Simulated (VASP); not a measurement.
# CrPdS2 (P1) in VASP: single point with r2SCAN

Aim: the single point of CrPdS2 with r2SCAN.

Everything below comes from runs of VASP 6.6.1. Logs are shortened: lines on timing, memory, paths and dates and some standing lists are left out, and cuts for length are marked.

## (1) The crystal as given

The typed cell holds 4 atoms: a = 3.488 Å, b = 3.505 Å, c = 7.410 Å, α = 76.78°, β = 90.40°, γ = 59.57°.

The cell was built by a generator and needn't be a form met in nature.

## (2) Single point, r2SCAN

The input, POSCAR:

```
CrPdS2
1.0
    1.7282280000      3.0294570000     -0.0177660000
   -1.7456700000      3.0395270000     -0.0130190000
   -1.7496080000      0.9800130000      7.1335870000
Pd Cr S
1 1 2
Direct
    0.8674030000      0.2467110000      0.5053190000
    0.3259540000      0.3532490000      0.9715940000
    0.9733930000      0.1007460000      0.8334460000
    0.7032170000      0.5631950000      0.1610840000
```

The input, INCAR.step1:

```
SYSTEM = CrPdS2
PREC = Accurate ; ENCUT = 520
ISMEAR = -1 ; SIGMA = 0.1
LREAL = .False. ; LASPH = .True.
NELM = 100 ; NBANDS = 25
GGA = PE ; ALGO = Normal
EDIFF = 1E-4 ; LWAVE = .True.
LCHARG = .False.
```

The input, INCAR.step2:

```
SYSTEM = CrPdS2
PREC = Accurate ; ENCUT = 520
EDIFF = 1E-6 ; ISMEAR = -1
SIGMA = 0.1 ; LREAL = .False.
LASPH = .True. ; NELM = 100
ALGO = Normal ; ISIF = 2
LWAVE = .False. ; LCHARG = .False.
METAGGA = R2SCAN ; LMIXTAU = .True.
NBANDS = 25 ; ISTART = 1
```

The input, KPOINTS:

```
Automatic mesh
0
Gamma
  6 6 3
  0 0 0.5
```

Potentials or basis: VASP PAW PBE potentials, release 64 (Pd, Cr_pv, S).

The run is started by

```bash
> cat potpaw_PBE.64/Pd/POTCAR potpaw_PBE.64/Cr_pv/POTCAR potpaw_PBE.64/S/POTCAR > POTCAR
> cp INCAR.step1 INCAR
> mpirun -np 1 vasp_std > vasp.out
> cp INCAR.step2 INCAR
> mpirun -np 1 vasp_std > vasp.out
```

OUTCAR:

```text
SYSTEM = CrPdS2
   PREC = Accurate
   ENCUT = 520
   EDIFF = 1E-6
   ISMEAR = -1
   LREAL = .False.
   LASPH = .True.
   NELM = 100
   ISIF = 2
   METAGGA = R2SCAN
   ISTART = 1

 ion  position               nearest neighbor table
   1  0.867  0.247  0.505-   3 2.35   4 2.47
   2  0.326  0.353  0.972-   3 2.20   3 2.22   3 2.31   4 2.38   4 2.42   4 2.48
   3  0.973  0.101  0.833-   2 2.20   2 2.22   2 2.31   1 2.35
   4  0.703  0.563  0.161-   2 2.38   2 2.42   1 2.47   2 2.48

  LATTYP: Found a triclinic cell.
 ALAT       =     3.4877926208
 B/A-ratio  =     0.9960213282
 C/A-ratio  =     2.1324218451
 COS(alpha) =     0.0010398182
 COS(beta)  =     0.2456791063
 COS(gamma) =     0.4929942696

  Lattice vectors:

 A1 = (   1.7282280000,   3.0294570000,  -0.0177660000)
 A2 = (   3.4738980000,  -0.0100700000,  -0.0047470000)
 A3 = (   0.0039380000,   2.0595140000,  -7.1466060000)

Analysis of symmetry for initial positions (statically):
=====================================================================
 Subroutine PRICEL returns:
 Original cell was already a primitive cell.

 Routine SETGRP: Setting up the symmetry group for a
 triclinic supercell.

 Subroutine GETGRP returns: Found  1 space group operations
 (whereof  1 operations were pure point group operations)
 out of a pool of  2 trial point group operations.

The static configuration has the point symmetry C_1 .

Analysis of symmetry for dynamics (positions and initial velocities):
=====================================================================
 Subroutine PRICEL returns:
 Original cell was already a primitive cell.

 Routine SETGRP: Setting up the symmetry group for a
 triclinic supercell.

 Subroutine GETGRP returns: Found  1 space group operations
 (whereof  1 operations were pure point group operations)
 out of a pool of  2 trial point group operations.

The dynamic configuration has the point symmetry C_1 .

 Subroutine INISYM returns: Found  1 space group operations
 (whereof  1 operations are pure point group operations),
 and found     1 'primitive' translations

----------------------------------------------------------------------------------------

                                     Primitive cell

  volume of cell :      75.2252

  direct lattice vectors                    reciprocal lattice vectors
     1.728228000  3.029457000 -0.017766000     0.288407340  0.165844333  0.047952059
[... 90 lines left out ...]
   EDIFF  = 0.1E-05   stopping-criterion for ELM
   LREAL  =      F    real-space projection
   EDIFFG = 0.1E-04   stopping-criterion for IOM
   NSW    =      0    number of steps for IOM
   IBRION =     -1    ionic relax: 0-MD 1-quasi-New 2-CG
   NFREE  =      0    steps in history (QN), initial steepest desc. (CG)
   ISIF   =      2    stress and relaxation
   ISYM   =      2    0-nonsym 1-usesym 2-fastsym
   POTIM  = 0.5000    time-step for ionic-motion
   TEBEG  =    0.0;   TEEND  =   0.0 temperature during run
   PSTRESS=    0.0 pullay stress
   NELECT =      34.0000    total number of electrons
   NUPDOWN=      -1.0000    fix difference up-down
   EMIN   =  10.00;   EMAX   =-10.00  energy-range for DOS
   EFERMI =   0.00;   METHOD = LEGACY
   ISMEAR =    -1;   SIGMA  =   0.10  broadening in eV -4-tet -1-fermi 0-gaus
   EFERMI_NEDOS =   21; number of points for ismear=-14 and -15
   IALGO  =     38    algorithm
   IMIX   =      4    mixing-type and parameters
     AMIX     =   0.40;   BMIX     =  1.00
     AMIX_MAG =   1.60;   BMIX_MAG =  1.00
  volume/ion in A,a.u.               =      18.81       126.91
  Fermi-wavevector in a.u.,A,eV,Ry     =   1.256358  2.374172 21.475919  1.578436
  Thomas-Fermi vector in A             =   2.390070
   LORBIT       =      0    0 simple, 1 ext, 2 COOP (PROOUT), +10 PAW based schemes
   METAGGA = R2SCAN    functional components
   LHFCALC =     F    Hartree Fock is set to
   AEXX    =    0.0000 exact exchange contribution
   IVDW    =     0    specifies the selected vdW correction
   LEPSILON=     F    determine dielectric tensor
   LRPA    =     F    only Hartree local field effects (RPA)
 non-spin polarized calculation
  energy-cutoff  :      520.00
  volume of cell :       75.23
 maximum number of plane-waves:      2058
 NGX is ok and might be reduce to    28
   NGX = 13   NGY = 13   NGZ = 27

 number of electron      33.9999997 magnetization

 Free energy of the ion-electron system (eV)
  ---------------------------------------------------
  ext. energy  EPLUGINS =         0.00000000
  ---------------------------------------------------
  free energy    TOTEN  =       -54.48245343 eV

  energy without entropy =      -54.29324397  energy(sigma->0) =      -54.38784870

 E-fermi :   5.4781     XC(G=0): -11.0336

 val. band max:        5.4637697820   @ k =   0.5000   0.3333   0.1667
 cond. band min:       5.4795127682   @ k =   0.0000  -0.0000   0.5000
 fundamental gap:      0.0157429862
 Fermi energy:         5.4780931845

 k-point     1 :       0.0000   -0.0000    0.1667
  band No.  band energies     occupation
      1     -39.4926      2.00000
      2     -39.4678      2.00000
      3     -39.4404      2.00000
      4     -10.0520      2.00000
      5      -7.8734      2.00000
      6      -1.0727      2.00000
[... 661 lines left out ...]
     24      12.2979      0.00000
     25      13.2603      0.00000

 [... further k-points ...]

------------------------ aborting loop because EDIFF is reached ----------------------------------------

  FORCE on cell =-STRESS in cart. coord.  units (eV):
  Direction    XX          YY          ZZ          XY          YZ          ZX
  --------------------------------------------------------------------------------------
  -------------------------------------------------------------------------------------
  Total       -3.5207623     -2.1795422     -3.3375809     -0.6796503      0.7868886      0.4488985
  in kB      -74.9866843    -46.4208114    -71.0852087    -14.4754795     16.7594857      9.5608302
  external PRESSURE =     -64.1642348 kB  Pullay stress =       0.0000000 kB

 VOLUME and BASIS-vectors are now :
 -----------------------------------------------------------------------------
  energy-cutoff  :      520.00
  volume of cell :       75.23
      direct lattice vectors                 reciprocal lattice vectors
     1.728228000  3.029457000 -0.017766000     0.288407340  0.165844333  0.047952059
    -1.745670000  3.039527000 -0.013019000    -0.287514246  0.163474306 -0.092974848
    -1.749608000  0.980013000  7.133587000     0.000193549  0.000711376  0.140131672

 POSITION                                       TOTAL-FORCE (eV/Angst)
 -----------------------------------------------------------------------------------
      0.18428      3.87286      3.58611        -0.317668      0.296217     -0.081184
     -1.75324      3.01335      6.92056         0.155608      0.134327      1.069139
      0.04817      4.07186      5.92685        -0.239476     -0.553553     -2.115855
     -0.04967      4.00008      1.12928         0.401536      0.123009      1.127900
 -----------------------------------------------------------------------------------
    total drift:                                0.001550     -0.002156     -0.011057

  FREE ENERGIE OF THE ION-ELECTRON SYSTEM (eV)
  ---------------------------------------------------
  free  energy   TOTEN  =       -54.4824534270 eV

  energy  without entropy=      -54.2932439733  energy(sigma->0) =      -54.38784870
```

OUTCAR.step1:

```text
SYSTEM = CrPdS2
   PREC = Accurate
   ENCUT = 520
   ISMEAR = -1
   LREAL = .False.
   LASPH = .True.
[... 906 lines left out ...]
     -1.75324      3.01335      6.92056         0.167887      0.126076      1.058317
      0.04817      4.07186      5.92685        -0.256608     -0.530364     -2.000987
     -0.04967      4.00008      1.12928         0.385952      0.131035      1.077544
 -----------------------------------------------------------------------------------
    total drift:                               -0.000253      0.000567      0.002714

  FREE ENERGIE OF THE ION-ELECTRON SYSTEM (eV)
  ---------------------------------------------------
  free  energy   TOTEN  =       -23.5182894207 eV

  energy  without entropy=      -23.3226503913  energy(sigma->0) =      -23.42046991
```

OSZICAR.step1:

```text
N       E                     dE             d eps       ncg     rms          rms(c)
DAV:   1     0.263354873970E+03    0.26335E+03   -0.17475E+04  2880   0.132E+03
DAV:   2    -0.105438051595E+02   -0.27390E+03   -0.26106E+03  2938   0.333E+02
DAV:   3    -0.269259854401E+02   -0.16382E+02   -0.16010E+02  3538   0.839E+01
DAV:   4    -0.272234408012E+02   -0.29746E+00   -0.29710E+00  3471   0.119E+01
DAV:   5    -0.272314754308E+02   -0.80346E-02   -0.80334E-02  4249   0.190E+00    0.206E+01
DAV:   6    -0.555006429265E+02   -0.28269E+02   -0.69579E+01  3338   0.767E+01    0.709E+01
DAV:   7    -0.252595997124E+02    0.30241E+02   -0.29813E+01  3326   0.652E+01    0.155E+01
DAV:   8    -0.237847023245E+02    0.14749E+01   -0.12807E+01  3671   0.312E+01    0.727E+00
DAV:   9    -0.235251716476E+02    0.25953E+00   -0.17071E+00  3039   0.111E+01    0.157E+00
DAV:  10    -0.235206740110E+02    0.44976E-02   -0.63747E-02  3776   0.168E+00    0.101E+00
DAV:  11    -0.235220954394E+02   -0.14214E-02   -0.23334E-02  4261   0.137E+00    0.853E-01
DAV:  12    -0.235186125553E+02    0.34829E-02   -0.13869E-02  3592   0.120E+00    0.264E-01
DAV:  13    -0.235182895484E+02    0.32301E-03   -0.12371E-03  3736   0.349E-01    0.113E-01
DAV:  14    -0.235182894207E+02    0.12776E-06   -0.89375E-05  2735   0.704E-02
   1 F= -.23518289E+02 E0= -.23420470E+02  d E =-.195639E+00
```

Wall time 6.6 min (1 thread of Intel Xeon Platinum 8259CL at 2.50GHz (Skylake/Cascade Lake), shared host); peak memory 0.29 GiB.

What came out:

| Quantity | Value |
| --- | --- |
| Free energy | -54.4825 eV |
| Pressure | -6.4 GPa |
| Largest force | 2.200 eV/Å |
| Band gap on the k mesh | none (metal or under the smearing width) |

Forces in eV/Å, atoms in the order of the input:
```
Pd  -0.318  0.296 -0.081
Cr   0.156  0.134  1.069
S   -0.239 -0.554 -2.116
S    0.402  0.123  1.128
```

Stress tensor (GPa, compression positive):
```
-7.50 -1.45  0.96
-1.45 -4.64  1.68
 0.96  1.68 -7.11
```

Caveat: the PAW data sets were made with another functional, which shifts forces and pressure a little; the run has no spin polarisation. With open d or f shells a metallic result of r2SCAN can be an artefact of self-interaction; +U or a hybrid may open a gap.
